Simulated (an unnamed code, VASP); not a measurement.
# Cross-check of CdS between VASP and the unnamed code

Wanted: the spread between two codes on one cell, functional and k mesh. The cell is taken from a series of runs on this material, whose earlier steps may have relaxed, scaled, displaced or heated it; both programs get it as it stands.

Program: the unnamed code. Level of theory: plane waves, with VASP 6.6.1 beside it; PBE. Results are calculated unless marked as measured.

**1. Starting point**

The cell holds 2 atoms: 1 Cd and 1 S. Its edges and angles: a = 4.463 Å, b = 4.463 Å, c = 23.800 Å, α = 90.0°, β = 90.0°, γ = 120.0°. Vacuum lies along c.

Coordinates:

```
Cd S
1.0
     4.46266    0.00000    0.00000
    -2.23133    3.86477    0.00000
     0.00000    0.00000   23.80000
Cd S
1 1
Direct
  0.33333 0.66667 0.42017
  0.66667 0.33333 0.42017
```

**2. VASP: zone-centre phonons, PBE**

Second derivatives magnify differences that forces hide, and they need a tight electronic threshold.

Lines of VASP's logs that name or quote its potential files are left out.

INCAR

```
SYSTEM = CdS
PREC = Accurate
ENCUT = 500
EDIFF = 1E-08
NELM = 120
ISMEAR = 0
SIGMA = 0.01
LREAL = .FALSE.
ALGO = Normal
GGA = PE
NBANDS = 15
LORBIT = 11
LWAVE = .FALSE.
LCHARG = .FALSE.
ISIF = 2
IBRION = 8
LASPH = .TRUE.
GGA_COMPAT = .FALSE.
EFERMI = MIDGAP
NELMDL = -8
KPAR = 2
```

POSCAR

```
CdS
1.0
    4.4626573060      0.0000000000      0.0000000000
   -2.2313286530      3.8647745954      0.0000000000
    0.0000000000      0.0000000000     23.8000000000
Cd S
1 1
Direct
    0.3333333333      0.6666666667      0.4201680672
    0.6666666666      0.3333333334      0.4201680672
```

KPOINTS

```
Automatic mesh
0
Gamma
9 9 1
0 0 0
```

The projector-augmented-wave data sets are Cd and S (PBE family, release 64).

Started as:

```sh
mpirun -np 2 vasp_std
```

Numbers of over 12 decimals in the logs are rounded to 6 here.

What it wrote:

```text
[banner, memory and clock lines left out]
running    2 mpi-ranks, on    1 nodes
 distrk:  each k-point on    1 cores,    2 groups
 distr:  one band on    1 cores,    1 groups

 POSCAR found type information on POSCAR CdS
 POSCAR found :  2 types and       2 ions
 LDA part: xc-table for (Slater+PW92), standard interpolation
 POSCAR, INCAR and KPOINTS ok, starting setup
 FFT: planning ... GRIDC
 FFT: planning ... GRID_SOFT
 FFT: planning ... GRID
 WAVECAR not read
 entering main loop
       N       E                     dE             d eps       ncg     rms          rms(c)
DAV:   1     0.145581336919E+03    0.14558E+03   -0.50920E+03   360   0.769E+02
DAV:   2     0.110438987572E+02   -0.13454E+03   -0.12343E+03   484   0.179E+02
DAV:   3    -0.594441208367E+01   -0.16988E+02   -0.16753E+02   410   0.797E+01
DAV:   4    -0.635979264503E+01   -0.41538E+00   -0.41468E+00   465   0.126E+01
DAV:   5    -0.636517461136E+01   -0.53820E-02   -0.53816E-02   437   0.137E+00
DAV:   6    -0.636532143068E+01   -0.14682E-03   -0.14682E-03   458   0.240E-01
DAV:   7    -0.636532754583E+01   -0.61151E-05   -0.61152E-05   465   0.454E-02
DAV:   8    -0.636532783478E+01   -0.28896E-06   -0.28889E-06   472   0.984E-03    0.585E+00
DAV:   9    -0.554507876162E+01    0.82025E+00   -0.17438E+00   476   0.124E+01    0.480E+00
DAV:  10    -0.551365552330E+01    0.31423E-01   -0.26306E-01   395   0.332E+00    0.272E+00
DAV:  11    -0.550941941144E+01    0.42361E-02   -0.26945E-02   430   0.182E+00    0.268E-01
DAV:  12    -0.550887085353E+01    0.54856E-03   -0.39579E-03   458   0.661E-01    0.149E-01
DAV:  13    -0.550944355955E+01   -0.57271E-03   -0.55576E-04   437   0.168E-01    0.124E-01
DAV:  14    -0.550986664456E+01   -0.42309E-03   -0.29718E-04   444   0.104E-01    0.225E-02
[...]
DAV:  20    -0.551010437252E+01   -0.11703E-04   -0.14187E-07   430   0.140E-03    0.969E-04
DAV:  21    -0.551011010688E+01   -0.57344E-05   -0.55377E-08   428   0.704E-04    0.678E-04
DAV:  22    -0.551011493826E+01   -0.48314E-05   -0.95505E-08   430   0.687E-04    0.160E-04
DAV:  23    -0.551011520481E+01   -0.26654E-06   -0.28430E-09   393   0.157E-04    0.139E-04
DAV:  24    -0.551011541660E+01   -0.21179E-06   -0.21511E-09   322   0.144E-04    0.170E-05
DAV:  25    -0.551011544831E+01   -0.31712E-07    0.64810E-11   334   0.492E-05    0.219E-05
DAV:  26    -0.551011547333E+01   -0.25013E-07    0.13142E-11   299   0.341E-05    0.294E-06
DAV:  27    -0.551011547734E+01   -0.40147E-08    0.30447E-10   327   0.135E-05
   1 F= -.55101155E+01 E0= -.55101155E+01  d E =0.000000E+00
 Linear response reoptimize wavefunctions to high precision
DAV:   1    -0.551011547901E+01   -0.16703E-08    0.32607E-10   278   0.849E-06
DAV:   2    -0.551011547902E+01   -0.54570E-11    0.32546E-10   327   0.239E-06
 Linear response DOF=           4
 Linear response progress:
  Degree of freedom:   1/  4
       N       E                     dE             d eps       ncg     rms          rms(c)
RMM:   1    -0.433845270488E+00   -0.43385E+00   -0.23923E-01  2235   0.335E+00
RMM:   2    -0.433623357766E+00    0.22191E-03   -0.24629E-03  2118   0.372E-01    0.133E-01
RMM:   3    -0.433201220925E+00    0.42214E-03   -0.82869E-05  1968   0.663E-02    0.762E-02
RMM:   4    -0.432715803948E+00    0.48542E-03   -0.40715E-05  2150   0.475E-02    0.110E-02
RMM:   5    -0.432678271933E+00    0.37532E-04   -0.13554E-06  1987   0.784E-03    0.382E-03
RMM:   6    -0.432707042441E+00   -0.28771E-04   -0.61553E-07  2217   0.494E-03    0.835E-04
RMM:   7    -0.432707452811E+00   -0.41037E-06   -0.61034E-08  2240   0.142E-03    0.237E-04
RMM:   8    -0.432707679237E+00   -0.22643E-06   -0.14702E-08  2260   0.404E-04    0.107E-04
RMM:   9    -0.432707119860E+00    0.55938E-06   -0.10802E-08  2217   0.205E-04    0.136E-05
RMM:  10    -0.432707129940E+00   -0.10080E-07   -0.89549E-09  2275   0.378E-05    0.504E-06
RMM:  11    -0.432707148096E+00   -0.18156E-07    0.41329E-09  2287   0.173E-05    0.290E-06
RMM:  12    -0.432707149299E+00   -0.12031E-08    0.93324E-10  2256   0.114E-05    0.781E-07
 first order change of Fermi-energy   0.30802E-05
 force on displaced ion       1 direction 1 :  -4.125  -0.000   0.000
 Linear response progress:
  Degree of freedom:   2/  4
       N       E                     dE             d eps       ncg     rms          rms(c)
RMM:   1    -0.446853154154E+00   -0.44685E+00   -0.23933E-01   637   0.326E+00
RMM:   2    -0.448270811681E+00   -0.14177E-02   -0.25223E-03   599   0.360E-01    0.644E-02
RMM:   3    -0.447810711295E+00    0.46010E-03   -0.88107E-05   646   0.610E-02    0.382E-02
RMM:   4    -0.447311658329E+00    0.49905E-03   -0.44020E-05   673   0.374E-02    0.103E-02
RMM:   5    -0.447242264953E+00    0.69393E-04   -0.26772E-06   669   0.105E-02    0.319E-03
RMM:   6    -0.447289845322E+00   -0.47580E-04   -0.55501E-07   676   0.377E-03    0.138E-03
RMM:   7    -0.447326213761E+00   -0.36368E-04   -0.12889E-06   688   0.374E-03    0.112E-03
RMM:   8    -0.447325279451E+00    0.93431E-06   -0.22448E-07   664   0.163E-03    0.516E-04
RMM:   9    -0.447323347438E+00    0.19320E-05   -0.63465E-07   694   0.225E-03    0.570E-04
RMM:  10    -0.447325885787E+00   -0.25383E-05   -0.41969E-08   679   0.676E-04    0.341E-04
RMM:  11    -0.447328882195E+00   -0.29964E-05   -0.14608E-07   717   0.104E-03    0.216E-04
RMM:  12    -0.447327922850E+00    0.95934E-06   -0.10911E-08   694   0.320E-04    0.678E-05
RMM:  13    -0.447328020897E+00   -0.98047E-07   -0.18235E-08   717   0.247E-04    0.313E-05
RMM:  14    -0.447327749214E+00    0.27168E-06   -0.89745E-09   727   0.138E-04    0.150E-05
RMM:  15    -0.447327661299E+00    0.87915E-07    0.23560E-09   725   0.664E-05    0.839E-06
RMM:  16    -0.447327751456E+00   -0.90157E-07    0.21506E-08   719   0.424E-05    0.350E-06
RMM:  17    -0.447327746033E+00    0.54229E-08    0.20192E-08   693   0.194E-05    0.178E-06
 first order change of Fermi-energy  -0.29390E-03
 force on displaced ion       1 direction 3 :   0.000   0.000  -0.722
 Linear response progress:
  Degree of freedom:   3/  4
       N       E                     dE             d eps       ncg     rms          rms(c)
RMM:   1    -0.107218314480E+00   -0.10722E+00    0.54378E-02  2875   0.175E+00
RMM:   2    -0.106564471903E+00    0.65384E-03   -0.44573E-03  2133   0.383E-01    0.166E-01
RMM:   3    -0.106846759351E+00   -0.28229E-03   -0.29057E-04  1895   0.963E-02    0.817E-02
RMM:   4    -0.107183955964E+00   -0.33720E-03   -0.12705E-04  2069   0.569E-02    0.173E-02
RMM:   5    -0.107214793452E+00   -0.30837E-04   -0.58414E-06  2187   0.151E-02    0.809E-03
RMM:   6    -0.107197590045E+00    0.17203E-04   -0.37369E-07  2172   0.410E-03    0.422E-03
RMM:   7    -0.107213082830E+00   -0.15493E-04    0.14906E-07  2079   0.244E-03    0.435E-04
RMM:   8    -0.107211168180E+00    0.19146E-05    0.26372E-08  2240   0.471E-04    0.169E-04
RMM:   9    -0.107211498332E+00   -0.33015E-06   -0.48335E-08  2221   0.369E-04    0.486E-05
RMM:  10    -0.107211798412E+00   -0.30008E-06   -0.60415E-08  2249   0.663E-05    0.474E-05
RMM:  11    -0.107211905188E+00   -0.10678E-06    0.49785E-08  2201   0.553E-05    0.125E-05
RMM:  12    -0.107211912555E+00   -0.73667E-08    0.12301E-08  2287   0.174E-05    0.290E-06
 first order change of Fermi-energy  -0.80974E-05
 force on displaced ion       2 direction 1 :  -4.152  -0.000   0.000
 Linear response progress:
  Degree of freedom:   4/  4
       N       E                     dE             d eps       ncg     rms          rms(c)
RMM:   1    -0.129841562996E+00   -0.12984E+00    0.17227E-02   750   0.157E+00
RMM:   2    -0.128239703668E+00    0.16019E-02   -0.43544E-03   584   0.351E-01    0.608E-02
RMM:   3    -0.128328673001E+00   -0.88969E-04   -0.15343E-04   639   0.750E-02    0.420E-02
RMM:   4    -0.128405637049E+00   -0.76964E-04   -0.29110E-05   665   0.250E-02    0.246E-02
RMM:   5    -0.128463920828E+00   -0.58284E-04   -0.11708E-05   660   0.141E-02    0.605E-03
RMM:   6    -0.128448710098E+00    0.15211E-04   -0.24753E-07   667   0.281E-03    0.275E-03
RMM:   7    -0.128425347120E+00    0.23363E-04   -0.12621E-06   676   0.336E-03    0.190E-03
RMM:   8    -0.128421247840E+00    0.40993E-05   -0.13660E-07   684   0.948E-04    0.127E-03
RMM:   9    -0.128417584932E+00    0.36629E-05   -0.51830E-07   691   0.150E-03    0.638E-04
RMM:  10    -0.128419921626E+00   -0.23367E-05   -0.13168E-07   675   0.658E-04    0.335E-04
RMM:  11    -0.128419245685E+00    0.67594E-06   -0.15260E-08   708   0.251E-04    0.136E-04
RMM:  12    -0.128417883642E+00    0.13620E-05   -0.61927E-08   679   0.402E-04    0.136E-04
RMM:  13    -0.128418106070E+00   -0.22243E-06   -0.21235E-08   696   0.874E-05    0.104E-04
RMM:  14    -0.128418155440E+00   -0.49370E-07   -0.24740E-08   723   0.123E-04    0.380E-05
RMM:  15    -0.128418156381E+00   -0.94152E-09   -0.18411E-07   707   0.419E-05    0.391E-06
RMM:  16    -0.128418153796E+00    0.25849E-08   -0.36894E-08   705   0.361E-05    0.520E-06
 first order change of Fermi-energy  -0.41594E-04
 force on displaced ion       2 direction 3 :   0.000   0.000  -0.740
 Linear response finished
```

OUTCAR, selected parts (step 2):

```text
ion  position               nearest neighbor table
   1  0.333  0.667  0.420-   2 2.58   2 2.58   2 2.58
   2  0.667  0.333  0.420-   1 2.58   1 2.58   1 2.58

  LATTYP: Found a hexagonal cell.
 ALAT       =     4.4626573060
 C/A-ratio  =     5.3331453365

 Subroutine GETGRP returns: Found 12 space group operations
 (whereof  6 operations were pure point group operations)

The static configuration has the point symmetry C_3v.
 The point group associated with its full space group is D_3h.

 Found     12 irreducible k-points:

   k-points           NKPTS =     12   k-points in BZ     NKDIM =     12   number of bands    NBANDS=     15

   dimension x,y,z NGX =    36 NGY =   36 NGZ =  180
   dimension x,y,z NGXF=    72 NGYF=   72 NGZF=  360

   ENCUT  =  500.0 eV  36.75 Ry    6.06 a.u.   8.14  8.14 43.39*2*pi/ulx,y,z

   NELECT =      18.0000    total number of electrons

 k-points in reciprocal lattice and weights: Automatic mesh
   0.00000000  0.00000000  0.00000000       0.012
   0.11111111 -0.00000000  0.00000000       0.074
   0.22222222 -0.00000000  0.00000000       0.074
   0.33333333 -0.00000000  0.00000000       0.074
   0.44444444 -0.00000000  0.00000000       0.074
   0.11111111  0.11111111  0.00000000       0.074
   0.22222222  0.11111111  0.00000000       0.148
   0.33333333  0.11111111  0.00000000       0.148
   0.44444444  0.11111111  0.00000000       0.074
   0.22222222  0.22222222  0.00000000       0.074
   0.33333333  0.22222222  0.00000000       0.148
   0.33333333  0.33333333  0.00000000       0.025

 average (electrostatic) potential at core
       1 -45.6184       2 -94.9419

  Total       -2.8035571     -2.8035571     -0.0098510      0.0000000      0.0000000      0.0000000
  in kB      -10.9427209    -10.9427209     -0.0384498      0.0000000      0.0000000      0.0000000
  external PRESSURE =      -7.3079638 kB  Pullay stress =       0.0000000 kB

  energy-cutoff  :      500.00
  volume of cell :      410.48
      direct lattice vectors                 reciprocal lattice vectors
     4.462657306  0.000000000  0.000000000     0.224081737  0.129373651  0.000000000
    -2.231328653  3.864774595  0.000000000     0.000000000  0.258747302  0.000000000
     0.000000000  0.000000000 23.800000000     0.000000000  0.000000000  0.042016807

 POSITION                                       TOTAL-FORCE (eV/Angst)
 -----------------------------------------------------------------------------------
     -0.00000      2.57652     10.00000         0.000000      0.000000     -0.000000
      2.23133      1.28826     10.00000        -0.000000     -0.000000      0.000000
 -----------------------------------------------------------------------------------
    total drift:                                0.000000      0.000000      0.000038

 Eigenvectors and eigenvalues of the dynamical matrix
 ----------------------------------------------------

   1 f  =    6.373160 THz    40.043744 2PiTHz  212.585728 cm-1    26.357259 meV
             X         Y         Z           dx          dy          dz
     -0.000000  2.576516 10.000000    -0.000000    0.469917    0.000000
      2.231329  1.288258 10.000000     0.000000   -0.882710    0.000000

   2 f  =    6.373160 THz    40.043744 2PiTHz  212.585728 cm-1    26.357259 meV
             X         Y         Z           dx          dy          dz
     -0.000000  2.576516 10.000000    -0.469917   -0.000000    0.000000
      2.231329  1.288258 10.000000     0.882710    0.000000    0.000000

   3 f  =    2.685066 THz    16.870770 2PiTHz   89.564173 cm-1    11.104537 meV
             X         Y         Z           dx          dy          dz
     -0.000000  2.576516 10.000000     0.000000    0.000000   -0.466534
      2.231329  1.288258 10.000000     0.000000    0.000000    0.884503

   4 f/i=    0.008620 THz     0.054162 2PiTHz    0.287535 cm-1     0.035650 meV
             X         Y         Z           dx          dy          dz
     -0.000000  2.576516 10.000000     0.000000   -0.882710    0.000000
      2.231329  1.288258 10.000000     0.000000   -0.469917    0.000000

   5 f/i=    0.008620 THz     0.054162 2PiTHz    0.287535 cm-1     0.035650 meV
             X         Y         Z           dx          dy          dz
     -0.000000  2.576516 10.000000     0.882710    0.000000    0.000000
      2.231329  1.288258 10.000000     0.469917    0.000000    0.000000

   6 f/i=    0.013912 THz     0.087410 2PiTHz    0.464044 cm-1     0.057534 meV
             X         Y         Z           dx          dy          dz
     -0.000000  2.576516 10.000000     0.000000    0.000000    0.884503
      2.231329  1.288258 10.000000     0.000000    0.000000    0.466534

 ELASTIC MODULI CONTR FROM IONIC RELAXATION (kBar)
 Direction    XX          YY          ZZ          XY          YZ          ZX
 --------------------------------------------------------------------------------
 XX         -10.1086     10.1086     -0.0000     -0.0000      0.0000      0.0000
 YY          10.1086    -10.1086      0.0000      0.0000      0.0000      0.0000
 ZZ          -0.0000      0.0000     -0.0000     -0.0000      0.0000      0.0000
 XY          -0.0000      0.0000     -0.0000    -10.1086      0.0000      0.0000
 YZ           0.0000      0.0000      0.0000      0.0000      0.0000      0.0000
 ZX           0.0000      0.0000      0.0000      0.0000      0.0000      0.0000
 --------------------------------------------------------------------------------
```

(Continued in part 2 of 2.)

[Lines on the potential files, build, host, timing and source positions are cut from VASP's logs without a mark.]

[Logs are printed without paths, hosts, clocks, repeated set-up lines and the standing remarks that a program may print on its own settings, such as how far it seeks lower states.]

[Hosts, paths, dates, database ids (printed as entryN), source tags and the programs' standing remarks are cut or masked in the printed files.]

[VASP runs that did not converge can be left out without a line of their own.]
